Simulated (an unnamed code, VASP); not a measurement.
# Cross-check of HfC (HfC strained to the junction's net) between VASP and the unnamed code

Wanted: the spread between two codes on one cell, functional and k mesh. The cell is generated by rule, not measured, and may not be a known phase. The structure shown is the end of the unnamed-code relaxation below.

Method: plane waves, with VASP 6.6.1 beside it; PBE, in the unnamed code.

The structure was built from a prototype and need not be the compound's stable phase.

### 1. The structure

The structure is tetragonal, space group I4/mmm (No. 139). The conventional cell has a = 3.253 Å, b = 3.253 Å, c = 4.671 Å, α = 90.00°, β = 90.00°, γ = 90.00°. C has 6 Hf at 2.30 to 2.34 Å nearest. Nearest to Hf lie 6 C at 2.30 to 2.34 Å. Farther neighbours are not listed.

### 2. The unnamed code: relaxation, PBE

The unnamed code runs on its default PAW (the set named soft_2) files.

This run makes the geometry at which the two programs are then compared.

The input, input.yaml:

```yaml
crystal:
  lattice:
    - [3.253, 0.0, 0.0]
    - [0.0, 3.253, 0.0]
    - [0.0, 0.0, 4.6846942971]
  atoms:
    - { symbol: C, position: [0.0, 0.0, 0.0] }
    - { symbol: Hf, position: [0.5, 0.5, 0.0] }
    - { symbol: C, position: [0.5, 0.5, 0.5] }
    - { symbol: Hf, position: [0.0, 0.0, 0.5] }
kpoints:
  mp_grid: { grid: [10, 10, 7] }
scf:
  occupations: { method: fermi_dirac, width: 0.1 }
  max_iter: 150
hamiltonian:
  xc: pbe
relax:
  f_tol: 0.01
  max_steps: 40
  cell: { fix: [a, b, angles] }
```

Run with:

```bash
$ dft run input.yaml --threads 4 --pin off --max-ram 10240MiB --backend cpu --events-out ev --progress --plain --runs-dir out
```

Numbers of over 12 decimals in the logs are rounded to 6 here.

What it wrote:

```text
Engine: dft, aarch64-unknown-linux-gnu
Pseudopotentials: kind: paw
Pseudopotential: C, paw, valence charge 4, recommended cutoff 420 eV (normal), C.paw
Pseudopotential: Hf, paw, valence charge 26, recommended cutoff 420 eV (normal), Hf.paw
Functional definition: PBE
  parameter kappa = 0.804
  parameter beta = 0.066725
  exchange = pbe_x(kappa = kappa, mu = beta*pi^2/3)
  correlation = pbe_c(beta = beta)
Crystal: 4 atoms, lattice volume = 49.573 Å³
Basis set: ecut = 420 eV, 999 PW (Γ), exchange–correlation on 48×48×64 points (8 copies of the dense FFT grid, shifted against one another)
Bands: 36, of which v1, the nominal top of the filled ones, is band 30 counted from 1 (29 counted from 0)
Symmetry: 32 space group operations
Space group: I4/mmm (ITA 139), of the structure as read, at distance tolerance 3.7e-5 Å
k-points: 84 of 700
Non-local potential: C, projectors of the file, l = 0: 2, l = 1: 2, l = 2: 1
Non-local potential: Hf, projectors of the file, l = 0: 3, l = 1: 2, l = 2: 2, l = 3: 3
PAW form: soft (Blöchl's): semilocal exchange-correlation on the pseudo side does not see the compensation charge
PAW one-centre angular grid: C, 110 points (default); XC on 64 Gauss nodes
PAW one-centre angular grid: Hf, 590 points (default); XC on 64 Gauss nodes
Initial density: superposition of atomic densities (neutral atoms: chi_scale 0, normalization atom), corrected by the library's trained network
Initial wavefunctions: pseudopotential atomic-orbital guess
Functional: x = pbe(κ = 0.804, μ = 0.219515), c = pbe(β = 0.066725)
SCF iter   1: F=—  HF=-31948.270475 eV  |F-HF|=—  |Δ(HF+E_count)|=         —  Δρ=1.50e-3  dr2=1.07e-3  ethr=1.77e-3  ⟨swp⟩=4.2  Hψ=9367  notcnv=0
preconditioner: auto → Kerker (q_TF=auto, 2.816 Å⁻¹)  [metal: Δε(μ)=0.032 eV  Ē_g=17.403 eV  σ=0.100 eV  W_gap=0.08  n_scr=20 (ndim 8)  ℏωp=39.5 eV  f_vac=0.000  D(μ)=0.54/eV (n_scr^D=2)]
SCF iter   2: F=—  HF=-31948.270121 eV  |F-HF|=—  |Δ(HF+E_count)|=   3.54e-4  Δρ=7.14e-4  dr2=1.39e-4  ethr=1.78e-6  ⟨swp⟩=2.3  Hψ=6240  notcnv=0  defer=1
SCF iter   3: F=—  HF=-31948.270153 eV  |F-HF|=—  |Δ(HF+E_count)|=   3.19e-5  Δρ=3.36e-4  dr2=2.21e-5  ethr=2.31e-7  ⟨swp⟩=2.0  Hψ=5361  notcnv=0  defer=1
SCF iter   4: F=—  HF=-31948.270136 eV  |F-HF|=—  |Δ(HF+E_count)|=   1.74e-5  Δρ=1.80e-4  dr2=7.44e-6  ethr=3.69e-8  ⟨swp⟩=2.9  Hψ=6338  notcnv=0  defer=1
SCF iter   5: F=—  HF=-31948.270138 eV  |F-HF|=—  |Δ(HF+E_count)|=   2.08e-6  Δρ=3.29e-5  dr2=3.43e-7  ethr=1.24e-8  ⟨swp⟩=2.3  Hψ=5527  notcnv=0  defer=1
SCF iter   6: F=—  HF=-31948.270138 eV  |F-HF|=—  |Δ(HF+E_count)|=   1.56e-8  Δρ=6.37e-6  dr2=1.84e-8  ethr=1.00e-12  ⟨swp⟩=7.1  Hψ=23294  notcnv=0
SCF iter   7: F=-31948.270138 eV  HF=-31948.270138 eV  |F-HF|=1.42e-8  |Δ(HF+E_count)|=   1.54e-8  Δρ=2.42e-6  dr2=2.67e-9  ethr=3.06e-11  ⟨swp⟩=4.6  Hψ=10800  notcnv=0
SCF 1 converged in 7 iterations: F = -31948.270138 eV  dr2 = 2.67e-9
  greatest PAW one-centre occupation: 0.998 electrons in one spin orbital (limit 2), on the Hf atom at site 3 (counted from 0), in its partial waves of l = 0
relax step   1: F+E_penalty+E_count = -31948.27013759 eV  Δ(F+E_penalty+E_count) = +0.000e0 eV  max|allowed force component| = 2.482e-29 eV/Å  Δτ_max = 0.0000 Å  P = +3.737 GPa  Ω = 49.573 Å³  fix = [a, b, alpha, beta, gamma]  reactions: a +6.323, b +6.323 GPa  (7 SCF iters, dr2 threshold 1.00e-7 eV, accepted)
[...]
relax step   2: F+E_penalty+E_count = -31948.27101799 eV  Δ(F+E_penalty+E_count) = -8.804e-4 eV  max|allowed force component| = 1.800e-28 eV/Å  Δτ_max = 0.0000 Å  P = +4.644 GPa  Ω = 49.383 Å³  energy of the carried Pulay correction = +2.836e-4 eV  fix = [a, b, alpha, beta, gamma]  reactions: a +6.744, b +6.744 GPa  (5 SCF iters, dr2 threshold 4.00e-7 eV, accepted)
[...]
relax step   3: F+E_penalty+E_count = -31948.27101225 eV  Δ(F+E_penalty+E_count) = +5.736e-6 eV  max|allowed force component| = 9.811e-30 eV/Å  Δτ_max = 0.0000 Å  P = +4.427 GPa  Ω = 49.428 Å³  energy of the carried Pulay correction = +2.165e-4 eV  fix = [a, b, alpha, beta, gamma]  reactions: a +6.642, b +6.642 GPa  (4 SCF iters, dr2 threshold 4.00e-7 eV, accepted)
[...]
relax step   4: F+E_penalty+E_count = -31948.27078727 eV  Δ(F+E_penalty+E_count) = +2.250e-4 eV  max|allowed force component| = 2.877e-29 eV/Å  Δτ_max = 0.0000 Å  P = +4.423 GPa  Ω = 49.428 Å³  fix = [a, b, alpha, beta, gamma]  reactions: a +6.641, b +6.641 GPa  stress off target by 1.36e-2 GPa on what of the cell is left free  SCF on the basis re-selected at this cell (its energy is not comparable with the rows above)  (6 SCF iters)
basis re-selected at this cell: Δ(F+E_penalty+E_count) = +2.250e-4 eV, ΔP = -0.004 GPa vs the last step (what re-selecting the basis moved, of the pressure what is left beyond the Pulay correction that the steps carried, after the strain that the cell walked since its last selection, with what the two solves' SCF thresholds leave and, on support functions, any second-order correction that the steps lacked; it is no m [...]
SCF converged after 6 iterations
Free energy (F): -31948.270787 eV
Harris-Foulkes:  -31948.270787 eV  (|F-HF|=7.28e-12)
Internal energy: -31948.252650 eV  (E = F + TS)
E sigma→0 (E₀):  -31948.261718 eV
Entropy (-TS):   -0.018138 eV (-4.534 meV/atom)
Fermi energy:    20.523396 eV
--- Per-component energies (eV) ---
  E_band       = 248.307597
  E_kinetic    = 1025.541841
  E_local      = -9882.884043  (includes V_loc(G=0)·N_el)
  E_nonlocal   = -2433.472184
  E_hartree    = 4681.570235
  E_xc         = -698.802324
  E_vxc        = -655.175412  (∫ρ·V_xc dr)
  E_paw        = -14054.039713  (= ΣΔE_a)
  E_vpaw       = 2831.157006  (= ΣTr[D̂ρ^β])
  E_aug_tail   = 0.000010  (compensation charges beyond the density's cutoff)
  E_ewald      = -10586.166472
  E_smearing   = -0.018138  (= −TS)
  E_closure    = 0.000000  (closes the sum)
  Σ components = -31948.270787   (vs F -31948.270787, Δ=0.00e0)
--- Forces (eV/Å), atoms counted from 1 ---
  atom   1  C      0.00000000     0.00000000     0.00000000
  atom   2  Hf     0.00000000     0.00000000     0.00000000
  atom   3  C      0.00000000     0.00000000     0.00000000
  atom   4  Hf     0.00000000     0.00000000     0.00000000
  max |Σ_I F_I| component: 4.74e-29 eV/Å
--- Stress (GPa, compression-positive) ---
        6.640980      -0.000000       0.000000
       -0.000000       6.640980       0.000000
        0.000000       0.000000      -0.013561
  P = ⅓ Tr σ = 4.4228 GPa (44.228 kbar)
--- Relaxed structure (3 steps of the walk, 3 accepted, 1 SCFs on fresh bases) ---
  F+E_penalty+E_count = -31948.27078727 eV   max|allowed force component| = 2.877e-29 eV/Å   (the final SCF, on the basis selected at the relaxed cell)
  cell:  # Å, volume = 49.4280 Å³
    - [3.253, 0, 0.0]
    - [0, 3.253, 0.0]
    - [0.0, 0.0, 4.670947]
  atoms:
    - { symbol: C, position: [0, 0, 0.0] }
    - { symbol: Hf, position: [0.5, 0.5, 0.0] }
    - { symbol: C, position: [0.5, 0.5, 0.5] }
    - { symbol: Hf, position: [0, 0, 0.5] }
```

It took 6.4 s on 4 threads of Arm Neoverse V2, shared host; peak memory 0.44 GiB.

### 3. VASP: single point, PBE

The same cell, functional, mesh and smearing now go to VASP, with its own data sets.

Lines of VASP's logs that name or quote its potential files are left out.

The input, INCAR:

```
SYSTEM = HfC
PREC = Accurate
ENCUT = 600
EDIFF = 1E-06
NELM = 120
ISMEAR = -1
SIGMA = 0.1
LREAL = .FALSE.
ALGO = Normal
GGA = PE
NBANDS = 20
LASPH = .TRUE.
LORBIT = 11
LWAVE = .FALSE.
LCHARG = .FALSE.
ISIF = 2
GGA_COMPAT = .FALSE.
```

The input, POSCAR:

```
HfC
1.0
    3.2530000000      0.0000000000      0.0000000000
    0.0000000000      3.2530000000      0.0000000000
    0.0000000000      0.0000000000      4.6709470063
C Hf
2 2
Direct
    0.0000000000      0.0000000000      0.0000000000
    0.5000000000      0.5000000000      0.5000000000
    0.5000000000      0.5000000000      0.0000000000
    0.0000000000      0.0000000000      0.5000000000
```

The input, KPOINTS:

```
Automatic mesh
0
Gamma
10 10 7
0 0 0
```

Potentials, in the order of the species: C and Hf_pv (PBE family, release 64).

Run with:

```bash
$ mpirun -np 1 vasp_std
```

What it wrote:

```text
[banner, memory and clock lines left out]
running    1 mpi-ranks, on    1 nodes
 distrk:  each k-point on    1 cores,    1 groups
 distr:  one band on    1 cores,    1 groups

 POSCAR found type information on POSCAR C Hf
 POSCAR found :  2 types and       4 ions
 LDA part: xc-table for (Slater+PW92), standard interpolation
 POSCAR, INCAR and KPOINTS ok, starting setup
 FFT: planning ... GRIDC
 FFT: planning ... GRID_SOFT
 FFT: planning ... GRID
 WAVECAR not read
 entering main loop
       N       E                     dE             d eps       ncg     rms          rms(c)
DAV:   1     0.958816233065E+02    0.95882E+02   -0.16939E+04  3360   0.154E+03
DAV:   2    -0.428309086789E+02   -0.13871E+03   -0.13362E+03  4396   0.322E+02
DAV:   3    -0.483381561687E+02   -0.55072E+01   -0.54215E+01  4156   0.461E+01
DAV:   4    -0.484017911775E+02   -0.63635E-01   -0.63574E-01  4332   0.527E+00
DAV:   5    -0.484024551382E+02   -0.66396E-03   -0.66387E-03  4172   0.463E-01    0.830E+01
DAV:   6    -0.422043167919E+02    0.61981E+01   -0.42859E+01  3724   0.255E+01    0.580E+01
DAV:   7    -0.421158203728E+02    0.88496E-01   -0.20991E+00  3912   0.813E+00    0.254E+01
DAV:   8    -0.420930913246E+02    0.22729E-01   -0.11873E-01  4084   0.218E+00    0.462E+00
DAV:   9    -0.420849916072E+02    0.80997E-02   -0.52922E-02  3920   0.111E+00    0.331E+00
DAV:  10    -0.420840071522E+02    0.98446E-03   -0.49356E-03  4056   0.426E-01    0.963E-02
DAV:  11    -0.420839899371E+02    0.17215E-04   -0.33165E-04  4004   0.111E-01    0.755E-02
DAV:  12    -0.420839830234E+02    0.69137E-05   -0.13039E-05  4004   0.266E-02    0.505E-03
DAV:  13    -0.420839829886E+02    0.34859E-07   -0.83625E-07  2336   0.628E-03
   1 F= -.42083983E+02 E0= -.42074980E+02  d E =-.180064E-01
```

From OUTCAR (step 3):

```text
ion  position               nearest neighbor table
   1  0.000  0.000  0.000-   3 2.30   3 2.30   3 2.30   3 2.30   4 2.34   4 2.34
   2  0.500  0.500  0.500-   4 2.30   4 2.30   4 2.30   4 2.30   3 2.34   3 2.34
   3  0.500  0.500  0.000-   1 2.30   1 2.30   1 2.30   1 2.30   2 2.34   2 2.34   4 3.28   4 3.28
                             4 3.28   4 3.28   4 3.28   4 3.28   4 3.28   4 3.28
   4  0.000  0.000  0.500-   2 2.30   2 2.30   2 2.30   2 2.30   1 2.34   1 2.34   3 3.28   3 3.28
                             3 3.28   3 3.28   3 3.28   3 3.28   3 3.28   3 3.28

  LATTYP: Found a simple tetragonal cell.
 ALAT       =     3.2530000000
 C/A-ratio  =     1.4358890275

 Subroutine GETGRP returns: Found 16 space group operations
 (whereof 16 operations were pure point group operations)

The static configuration has the point symmetry D_4h.

 Found     84 irreducible k-points:

   k-points           NKPTS =     84   k-points in BZ     NKDIM =     84   number of bands    NBANDS=     20

   dimension x,y,z NGX =    28 NGY =   28 NGZ =   40
   dimension x,y,z NGXF=    56 NGYF=   56 NGZF=   80

   ENCUT  =  600.0 eV  44.10 Ry    6.64 a.u.   6.50  6.50  9.33*2*pi/ulx,y,z

   NELECT =      28.0000    total number of electrons

 k-points in reciprocal lattice and weights: Automatic mesh
   0.00000000  0.00000000  0.00000000       0.001
   0.10000000  0.00000000  0.00000000       0.006
   0.20000000  0.00000000  0.00000000       0.006
   0.30000000  0.00000000  0.00000000       0.006
   0.40000000  0.00000000  0.00000000       0.006
   0.50000000  0.00000000  0.00000000       0.003
   0.10000000  0.10000000  0.00000000       0.006
   0.20000000  0.10000000  0.00000000       0.011
   0.30000000  0.10000000  0.00000000       0.011
[...]
0.50000000  0.40000000  0.42857143       0.011
   0.50000000  0.50000000  0.42857143       0.003

 average (electrostatic) potential at core
       1 -47.4891       2 -47.4891       3 -35.3036       4 -35.3036

 E-fermi :   6.0942

 k-point     1 :       0.0000    0.0000    0.0000
  band No.  band energies     occupation
    ...
      8      -4.4239      2.00000
      9       3.4006      2.00000
     10       4.2778      2.00000
     11       6.0648      1.14576
     12       6.0648      1.14576
     13       7.0374      0.00016
     14       7.1183      0.00007
     15       7.1183      0.00007
     16       7.3724      0.00001
     17       7.5377      0.00000
    ...

 k-point     2 :       0.1000    0.0000    0.0000
  band No.  band energies     occupation
    ...
      8      -4.2938      2.00000
      9       3.3664      2.00000
     10       3.9462      2.00000
     11       5.6531      1.97599
     12       6.0341      1.29160
     13       6.3064      0.21387
     14       6.3078      0.21121
     15       6.3086      0.20971
     16       7.6435      0.00000
     17       8.0670      0.00000
    ...

 k-point     3 :       0.2000    0.0000    0.0000
  band No.  band energies     occupation
    ...
     10       3.2883      2.00000
     11       4.5974      2.00000
     12       4.8304      1.99999
     13       5.1342      1.99986
     14       5.3699      1.99857
     15       7.1161      0.00007
     16       7.9564      0.00000
     17       8.8646      0.00000
     18       8.9483      0.00000
     19      10.4373      0.00000
    ...

  Total        1.8478984      1.8478984     -0.2288104      0.0000000     -0.0000000     -0.0000000
  in kB       59.8984520     59.8984520     -7.4167433      0.0000000     -0.0000000     -0.0000000
  external PRESSURE =      37.4600536 kB  Pullay stress =       0.0000000 kB

  energy-cutoff  :      600.00
  volume of cell :       49.43
      direct lattice vectors                 reciprocal lattice vectors
     3.253000000  0.000000000  0.000000000     0.307408546  0.000000000  0.000000000
     0.000000000  3.253000000  0.000000000     0.000000000  0.307408546  0.000000000
     0.000000000  0.000000000  4.670947006     0.000000000  0.000000000  0.214089348

 POSITION                                       TOTAL-FORCE (eV/Angst)
 -----------------------------------------------------------------------------------
      0.00000      0.00000      0.00000        -0.000000     -0.000000      0.000000
      1.62650      1.62650      2.33547        -0.000000     -0.000000      0.000000
      1.62650      1.62650      0.00000         0.000000      0.000000      0.000000
      0.00000      0.00000      2.33547        -0.000000     -0.000000      0.000000
 -----------------------------------------------------------------------------------
    total drift:                                0.000000      0.000000     -0.000000

  FREE ENERGIE OF THE ION-ELECTRON SYSTEM (eV)
  ---------------------------------------------------
  free  energy   TOTEN  =       -42.0839829886 eV

  energy  without entropy=      -42.0659765519  energy(sigma->0) =      -42.07497977

 total charge
# of ion       s       p       d       tot
------------------------------------------
    1        0.874   1.525   0.000   2.399
    2        0.874   1.525   0.000   2.399
    3        0.315   6.639   1.690   8.644
    4        0.315   6.639   1.690   8.644
--------------------------------------------------
tot          2.379  16.328   3.379  22.087

[... 3 further parts left out ...]
```

Harder data sets than Hf_pv exist (the GW ones), and pressures, volumes and forces can shift noticeably with them.

### 4. Comparison

Known differences besides the potentials themselves: the data sets hold 60 valence electrons in the unnamed code (on its default PAW (the set named soft_2) files) and 28 in VASP; the cutoff is 420 eV in the unnamed code and 600 eV in VASP; the unnamed code's pressure holds a Pulay correction, VASP's none. Total energies have different zeros and are not compared.

Compared:

```csv
quantity,unnamed code,VASP,difference
pressure (GPa),4.42,3.75,+0.68
```

### 5. Results

| Quantity | Value |
| --- | --- |
| difference in pressure (single point, PBE) | 0.68 GPa |

**Reading.** The difference in pressure is 0.68 GPa (single point, PBE), within the 1 GPa picked in this series as the mark of a large difference. The data sets hold unlike numbers of valence electrons (60 in the unnamed code and 28 in VASP), so part of the differences may come from the potentials. How closely two codes agree says nothing of how well the functional describes the real material.

[Lines on the potential files, build, host, timing and source positions are cut from VASP's logs without a mark.]

[Logs are printed without paths, hosts, clocks, repeated set-up lines and the standing remarks that a program may print on its own settings, such as how far it seeks lower states.]

[Hosts, paths, dates, database ids (printed as entryN), source tags and the programs' standing remarks are cut or masked in the printed files.]

[VASP runs that did not converge can be left out without a line of their own.]
